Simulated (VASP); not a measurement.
# In5Cu6Ru9 (P1) in VASP: notebook, part 2 of 2

VASP 6.6.1. Earlier steps stand in the parts before.

**3. Single point, PBE**

This run uses another cell than the first one, of 15.28 Å³/atom.

INCAR reads:

```
PREC     = Accurate       # precision mode
ENCUT    = 600            # plane-wave cutoff, eV
EDIFF    = 1E-6           # SCF threshold, eV
ISMEAR   = 0              # smearing method
SIGMA    = 0.1            # smearing width, eV
LREAL    = F              # projectors in reciprocal space
LASPH    = T              # aspherical terms in the spheres
NELM     = 120            # most SCF steps
ALGO     = Normal         # electronic algorithm
ISIF     = 2              # what is computed and relaxed
LWAVE    = F              # write WAVECAR
LCHARG   = F              # write CHGCAR
GGA      = PE             # functional
ISYM     = 0            
NBANDS   = 144            # bands
GGA_COMPAT= F
```

KPOINTS reads:

```
Automatic mesh
0
Gamma
  2 2 2
  0.5 0.5 0.5
```

POSCAR reads:

```
In5Cu6Ru9
1.0
   -5.7878906394      4.0971262642      1.9106589510
    5.8272550280      4.1520110263     -1.9023353096
   -1.9622925377     -4.1406524735     -5.7439114083
Cu Ru In
6 9 5
Direct
    0.1373173699      0.0122618566      0.7025685097
    0.2296542841      0.7541174809      0.4816768285
    0.6877950402      0.5724014123      0.7107878762
    0.0044079577     -0.0139815219     -0.0105913298
    0.4378168432      0.1515990951      0.0922025680
    0.9564308654      0.6629356045      0.1101934837
    0.1031419159      0.6969266299      0.8068423296
    0.2487291313      0.3822117472      0.6408990106
    0.7016066497      0.8914795310      0.5931105257
    0.2983467107      0.1019175416      0.3815691109
    0.3868018762      0.8190382937      0.1931013700
    0.7233149679      0.2537367738      0.4709664678
    0.8137975689      0.5716675035      0.4004565108
    0.5127811320      0.5453722729      0.0606427901
    0.8858916003      0.2909526789      0.1798983450
    0.0348445938      0.3339528091      0.8791239442
    0.5397870304      0.8412224946      0.8766469059
    0.5743215443      0.2260945485      0.7965404454
    0.3454174621      0.4603431217      0.3269906282
    0.8700105601      0.9729093652      0.3224300356
```

Potentials or basis: VASP PAW PBE potentials, release 64 (Cu, Ru_pv, In_d).

The run is started by

```console
> cat potpaw_PBE.64/Cu/POTCAR potpaw_PBE.64/Ru_pv/POTCAR potpaw_PBE.64/In_d/POTCAR > POTCAR
> mpirun -np 1 vasp_std > vasp.out
```

OUTCAR:

```text
PREC = Accurate
   ENCUT = 600
   EDIFF = 1E-6
   ISMEAR = 0
   LREAL = F
   LASPH = T
   NELM = 120
   ISIF = 2
   GGA = PE
   ISYM = 0

 ion  position               nearest neighbor table
   1  0.137  0.012  0.703-   2 2.52   5 2.57   4 2.61   7 2.64  18 2.72  20 2.72  13 2.73   9 2.74
                             8 2.78  16 2.80
   2  0.230  0.754  0.482-   6 2.52   1 2.52  13 2.60  19 2.67  17 2.77  11 2.79  10 2.81  15 2.86
                             7 2.91  18 2.91   9 2.97
   3  0.688  0.572  0.711-   4 2.58  12 2.60   7 2.61   6 2.67  13 2.71  18 2.73  17 2.74  19 2.74
                             9 2.75   8 2.79  10 3.00
   4  0.004  0.986  0.989-   3 2.58   7 2.61   1 2.61  10 2.62   5 2.68   9 2.73   6 2.75  15 2.82
                            16 2.90  17 2.90  20 2.92  19 2.95
   5  0.438  0.152  0.092-  12 2.56   1 2.57   4 2.68  10 2.70  11 2.72  13 2.75  18 2.78   7 2.80
                            19 2.82  17 2.83  15 2.83  14 2.86
   6  0.956  0.663  0.110-   2 2.52   3 2.67  11 2.71  10 2.73  20 2.73   4 2.75   7 2.80  13 2.81
                            18 2.83  16 2.85  15 2.85  14 2.91
   7  0.103  0.697  0.807-  11 2.55   4 2.61   3 2.61   1 2.64  13 2.67  17 2.78   5 2.80   6 2.80
                            16 2.80  12 2.88   2 2.91   8 2.98
   8  0.249  0.382  0.641-  10 2.55  14 2.62  16 2.71  20 2.73  17 2.75  19 2.78   1 2.78   3 2.79
                             7 2.98  18 3.10  15 3.26  12 3.30
   9  0.702  0.891  0.593-  19 2.72   4 2.73   1 2.74  16 2.74   3 2.75  20 2.75  17 2.75  11 2.85
[... 5 lines left out ...]
  12  0.723  0.254  0.471-  13 2.47   5 2.56   3 2.60  10 2.66  11 2.70  20 2.76  15 2.79  16 2.86
                             7 2.88  18 2.95   9 3.06   8 3.30  19 3.69
  13  0.814  0.572  0.400-  12 2.47  15 2.53   2 2.60   7 2.67  14 2.67   3 2.71   1 2.73   5 2.75
                             6 2.81   9 2.88  19 3.04  20 3.11
  14  0.513  0.545  0.061-  11 2.57   8 2.62  13 2.67  20 2.71  19 2.73  18 2.81   5 2.86  16 2.86
                            17 2.90   6 2.91   9 3.36
  15  0.886  0.291  0.180-  13 2.53  18 2.78  12 2.79  19 2.80  16 2.80  17 2.81   4 2.82   5 2.83
                             6 2.85  20 2.85   2 2.86   8 3.26
  16  0.035  0.334  0.879-   8 2.71   9 2.74   7 2.80   1 2.80  15 2.80   6 2.85  12 2.86  14 2.86
                             4 2.90  19 2.95  18 2.97  11 2.98  20 3.57
  17  0.540  0.841  0.877-   3 2.74   8 2.75   9 2.75   2 2.77   7 2.78  15 2.81   5 2.83  11 2.90
                             4 2.90  14 2.90  20 2.97  18 3.03  19 3.51
  18  0.574  0.226  0.797-  10 2.69   1 2.72   3 2.73   5 2.78  15 2.78  14 2.81   6 2.83   2 2.91
                            12 2.95  16 2.97  17 3.03   9 3.07   8 3.10
  19  0.345  0.460  0.327-   2 2.67   9 2.72  10 2.72  14 2.73   3 2.74   8 2.78  15 2.80   5 2.82
                             4 2.95  16 2.95  13 3.04  11 3.06  17 3.51  12 3.69  20 3.95
  20  0.870  0.973  0.322-  14 2.71   1 2.72   8 2.73   6 2.73   9 2.75  12 2.76  10 2.76  15 2.85
                             4 2.92  17 2.97  11 3.00  13 3.11  16 3.57  19 3.95

IMPORTANT INFORMATION: All symmetrisations will be switched off!
NOSYMM: (Re-)initialisation of all symmetry stuff for point group C_1.

----------------------------------------------------------------------------------------

                                     Primitive cell

  volume of cell :     305.5205

  direct lattice vectors                    reciprocal lattice vectors
    -5.787890639  4.097126264  1.910658951    -0.103841466  0.121773104 -0.052308044
     5.827255028  4.152011026 -1.902335310     0.051132927  0.121086498 -0.104756990
    -1.962292538 -4.140652474 -5.743911408    -0.051476699  0.000403862 -0.156802542

  length of vectors
     7.344163622  7.403713687  7.347660388     0.168368258  0.168078978  0.165036514

  position of ions in fractional coordinates (direct lattice)
     0.137317370  0.012261857  0.702568510
     0.229654284  0.754117481  0.481676828
     0.687795040  0.572401412  0.710787876
     0.004407958  0.986018478  0.989408670
     0.437816843  0.151599095  0.092202568
[... 81 lines left out ...]
   ISTART =      0    job   : 0-new  1-cont  2-samecut
   ICHARG =      2    charge: 1-file 2-atom 10-const
   ISPIN  =      1    spin polarized calculation?
   LNONCOLLINEAR =      F non collinear calculations
   LSORBIT =      F    spin-orbit coupling
   LASPH  =      T    aspherical Exc in radial PAW
   ENCUT  =  600.0 eV  44.10 Ry    6.64 a.u.  14.67 14.79 14.68*2*pi/ulx,y,z
   NELM   =    120;   NELMIN=  2; NELMDL= -5     # of ELM steps
   EDIFF  = 0.1E-05   stopping-criterion for ELM
   LREAL  =      F    real-space projection
   EDIFFG = 0.1E-04   stopping-criterion for IOM
   NSW    =      0    number of steps for IOM
   IBRION =     -1    ionic relax: 0-MD 1-quasi-New 2-CG
   NFREE  =      0    steps in history (QN), initial steepest desc. (CG)
   ISIF   =      2    stress and relaxation
   ISYM   =      0    0-nonsym 1-usesym 2-fastsym
   POTIM  = 0.5000    time-step for ionic-motion
   TEBEG  =    0.0;   TEEND  =   0.0 temperature during run
   PSTRESS=    0.0 pullay stress
   NELECT =     257.0000    total number of electrons
   NUPDOWN=      -1.0000    fix difference up-down
   EMIN   =  10.00;   EMAX   =-10.00  energy-range for DOS
   EFERMI =   0.00;   METHOD = LEGACY
   ISMEAR =     0;   SIGMA  =   0.10  broadening in eV -4-tet -1-fermi 0-gaus
   EFERMI_NEDOS =   21; number of points for ismear=-14 and -15
   IALGO  =     38    algorithm
   IMIX   =      4    mixing-type and parameters
     AMIX     =   0.40;   BMIX     =  1.00
     AMIX_MAG =   1.60;   BMIX_MAG =  1.00
  volume/ion in A,a.u.               =      15.28       103.09
  Fermi-wavevector in a.u.,A,eV,Ry     =   1.545394  2.920370 32.493996  2.388241
  Thomas-Fermi vector in A             =   2.650779
   LORBIT       =      0    0 simple, 1 ext, 2 COOP (PROOUT), +10 PAW based schemes
   GGA     = PE    functional components
   LHFCALC =     F    Hartree Fock is set to
   AEXX    =    0.0000 exact exchange contribution
   IVDW    =     0    specifies the selected vdW correction
   LEPSILON=     F    determine dielectric tensor
   LRPA    =     F    only Hartree local field effects (RPA)
 non-spin polarized calculation
 Gauss-broadening in eV      SIGMA  =   0.10
  energy-cutoff  :      600.00
  volume of cell :      305.52
 maximum number of plane-waves:     10206
 NGX is ok and might be reduce to    60
   NGX = 29   NGY = 29   NGZ = 29

 number of electron     256.9999995 magnetization

 Free energy of the ion-electron system (eV)
  ---------------------------------------------------
  ext. energy  EPLUGINS =         0.00000000
  ---------------------------------------------------
  free energy    TOTEN  =      -112.59443408 eV

  energy without entropy =     -112.50492308  energy(sigma->0) =     -112.54967858

 E-fermi :   9.9687     XC(G=0): -12.6891

 val. band max:        9.9674609365   @ k =  -0.2500  -0.2500   0.2500
 cond. band min:      10.0266900745   @ k =   0.2500  -0.2500   0.2500
 fundamental gap:      0.0592291380
 Fermi energy:         9.9686508872

 k-point     1 :       0.2500    0.2500    0.2500
  band No.  band energies     occupation
      1     -33.2058      2.00000
      2     -33.1233      2.00000
      3     -32.9782      2.00000
      4     -32.8712      2.00000
      5     -32.8071      2.00000
      6     -32.7626      2.00000
[... 561 lines left out ...]
    139      11.6711      0.00000
    140      12.1158      0.00000
 [bands above 140 left out]

------------------------ aborting loop because EDIFF is reached ----------------------------------------

  FORCE on cell =-STRESS in cart. coord.  units (eV):
  Direction    XX          YY          ZZ          XY          YZ          ZX
  --------------------------------------------------------------------------------------
  -------------------------------------------------------------------------------------
  Total        0.4145028      0.6226840      0.4238904      0.0186082      0.0206336     -0.0378215
  in kB        2.1736909      3.2654118      2.2229202      0.0975833      0.1082046     -0.1983393
  external PRESSURE =       2.5540076 kB  Pullay stress =       0.0000000 kB

 VOLUME and BASIS-vectors are now :
 -----------------------------------------------------------------------------
  energy-cutoff  :      600.00
  volume of cell :      305.52
      direct lattice vectors                 reciprocal lattice vectors
    -5.787890639  4.097126264  1.910658951    -0.103841466  0.121773104 -0.052308044
     5.827255028  4.152011026 -1.902335310     0.051132927  0.121086498 -0.104756990
    -1.962292538 -4.140652474 -5.743911408    -0.051476699  0.000403862 -0.156802542

 POSITION                                       TOTAL-FORCE (eV/Angst)
 -----------------------------------------------------------------------------------
     -2.10197     -2.29557     -3.79645         0.012782      0.004220     -0.008281
      2.12003      2.07757     -3.76250        -0.009234      0.017554      0.007511
     -2.04013      2.25147     -3.85746         0.002872     -0.029235     -0.008935
      3.77876      0.01522     -7.55039         0.013427     -0.001068     -0.002080
     -1.83156      2.04145      0.01852         0.008885      0.003779      0.010337
     -1.88885      6.21486     -0.06665         0.000607     -0.010733      0.004017
[... 12 lines left out ...]
      0.04165      1.97261     -2.09396         0.006784      0.010246     -0.004899
      0.00116      6.26900     -2.04052        -0.006374     -0.009549      0.003449
 -----------------------------------------------------------------------------------
    total drift:                               -0.000312      0.000536     -0.000075

  FREE ENERGIE OF THE ION-ELECTRON SYSTEM (eV)
  ---------------------------------------------------
  free  energy   TOTEN  =      -112.5944340770 eV

  energy  without entropy=     -112.5049230837  energy(sigma->0) =     -112.54967858
```

Wall time 28 min (1 thread of Intel Xeon 8259CL, shared host); peak memory 0.59 GiB.

What came out:

```
Free energy            : -112.5944 eV
Pressure               : 0.3 GPa
Largest force          : 0.050 eV/Å
Band gap on the k mesh : zero (an odd number of electrons rules out a gap without spin polarisation)
```

Forces on the atoms (eV/Å):
```
Cu   0.013  0.004 -0.008
Cu  -0.009  0.018  0.008
Cu   0.003 -0.029 -0.009
Cu   0.013 -0.001 -0.002
Cu   0.009  0.004  0.010
Cu   0.001 -0.011  0.004
Ru  -0.014  0.000  0.009
Ru  -0.020  0.004 -0.008
Ru   0.006  0.003  0.027
Ru   0.010 -0.005 -0.037
Ru  -0.037 -0.012  0.028
Ru  -0.023 -0.020 -0.039
Ru   0.037  0.021 -0.015
Ru   0.020 -0.002  0.000
Ru  -0.019  0.027  0.028
In  -0.004  0.022  0.001
In   0.000 -0.022  0.005
In   0.014  0.000  0.001
In   0.007  0.010 -0.005
In  -0.006 -0.010  0.003
```

Levels at points of the mesh, in eV from the Fermi level:
```tsv
k point	band 127	band 128	band 129	band 130	band 131	band 132
(0.25, 0.25, 0.25)	-0.18	-0.01	0.06	0.18	0.29	0.35
```

Caveat: the k points lie up to 0.53 Å⁻¹ apart, too coarse for converged energies and pressures of a metal; spin-orbit coupling is left out, which moves the levels of the heavy elements.

**4. Single point, PBE**

This run uses another cell than the first one, of 15.42 Å³/atom.

INCAR reads:

```
SYSTEM = In5Cu6Ru9
  PREC = Accurate
  ENCUT = 600
  EDIFF = 1E-6
  ISMEAR = 0
  SIGMA = 0.1
  LREAL = .False.
  LASPH = .True.
  NELM = 120
  ALGO = Normal
  ISIF = 2
  LWAVE = .False.
  LCHARG = .False.
  GGA = PE
  ISYM = 0
  NBANDS = 144
  GGA_COMPAT = .False.
```

KPOINTS is that of step 3.

POSCAR reads:

```
In5Cu6Ru9
1.0
   -5.5865899886      4.2060550652      1.8592528565
    5.3802543626      4.0044780945     -2.0751057932
   -1.8143056872     -3.8917929708     -6.0626098313
Cu Ru In
6 9 5
Direct
    0.5404480867      0.8451291225      0.8994066777
    0.2761504872      0.7770154172      0.5069303246
    0.5401932838      0.1738858836      0.7623736256
    0.6960787692      0.5723352714      0.7538527602
    0.3982997266      0.8018779037      0.1932337716
    0.9787044976      0.6594812344      0.1186348051
    0.1150348562      0.7233850037      0.8125566785
    0.1215739906      0.0237206163      0.6756194238
    0.7139704744      0.9080184380      0.6154952041
    0.2444336121      0.0832216999      0.3640271335
   -0.0210598665     -0.0259634008      0.9908860224
    0.8562170638      0.6283040512      0.4272849093
    0.8297386515      0.9161314716      0.2870644029
    0.3982260410      0.1268914708      0.0619707004
    0.5447959820      0.5061829582      1.0253531341
    0.0733186712      0.3546663061      0.9134808837
    0.2340400038      0.4244556126      0.6178235298
    0.4238306382      0.4893322022      0.3407113164
    0.7000543035      0.2298633335      0.4839299008
    0.8380688612      0.2710505348      0.1543106016
```

The run is started by

```console
> cat potpaw_PBE.64/Cu/POTCAR potpaw_PBE.64/Ru_pv/POTCAR potpaw_PBE.64/In_d/POTCAR > POTCAR
> mpirun -np 1 vasp_std > vasp.out
```

Wall time 27 min (1 thread of Intel Xeon 8259CL, shared host); peak memory 0.59 GiB.

The run converged. Its results:

* Free energy: -113.1790 eV
* Pressure: 0.2 GPa
* Largest force: 0.045 eV/Å
* Band gap on the k mesh: zero (an odd number of electrons rules out a gap without spin polarisation)

Forces on the atoms (eV/Å):
```
Cu   0.002 -0.009 -0.008
Cu   0.003  0.007 -0.001
Cu   0.001 -0.007 -0.001
Cu  -0.010 -0.007  0.019
Cu   0.011 -0.004  0.011
Cu   0.018  0.003  0.010
Ru   0.000  0.020  0.020
Ru  -0.030  0.004  0.002
Ru  -0.044  0.001 -0.009
Ru   0.011 -0.006 -0.012
Ru   0.030  0.008 -0.007
Ru  -0.003 -0.019 -0.029
Ru  -0.010  0.028  0.017
Ru   0.022 -0.019  0.004
Ru   0.003 -0.004 -0.026
In  -0.001  0.011 -0.005
In   0.003 -0.017 -0.003
In  -0.001 -0.004  0.024
In  -0.005  0.020  0.014
In  -0.002 -0.005 -0.020
```

Levels at points of the mesh, in eV from the Fermi level:
```
           k point  band 126  band 127  band 128  band 129  band 130  band 131
(0.25, 0.25, 0.25)     -0.33     -0.27     -0.12      0.00      0.10      0.20
```

Caveat: the k points lie up to 0.52 Å⁻¹ apart, too coarse for converged energies and pressures of a metal; spin-orbit coupling is left out, which moves the levels of the heavy elements.

**5. Summary**

| cell | cutoff (eV) | gap on the mesh (eV) | pressure (GPa) | largest force (eV/Å) |
| --- | --- | --- | --- | --- |
| a = 7.401, b = 7.394, c = 7.433 Å, angles 107.2, 107.4, 115.0°, 20 atoms, atomic positions A | 520 | none | 0.2 | 0.02 |
| a = 7.344, b = 7.404, c = 7.348 Å, angles 109.0, 107.9, 112.0°, 20 atoms, atomic positions B | 600 | none | 0.3 | 0.05 |
| a = 7.236, b = 7.021, c = 7.429 Å, angles 104.2, 109.0, 109.6°, 20 atoms, atomic positions C | 600 | none | 0.2 | 0.05 |

Alike in all rows: task single point; level PBE; potentials or basis VASP PAW PBE potentials, release 64 (Cu, Ru_pv, In_d); no spin polarisation; k mesh 2 × 2 × 2, shifted; smearing gaussian 0.1 eV.

Caveats: all runs use coarse meshes; spin-orbit coupling is left out, which moves the levels of the heavy elements.

Absolute energies hang on the potentials; compare differences alone.
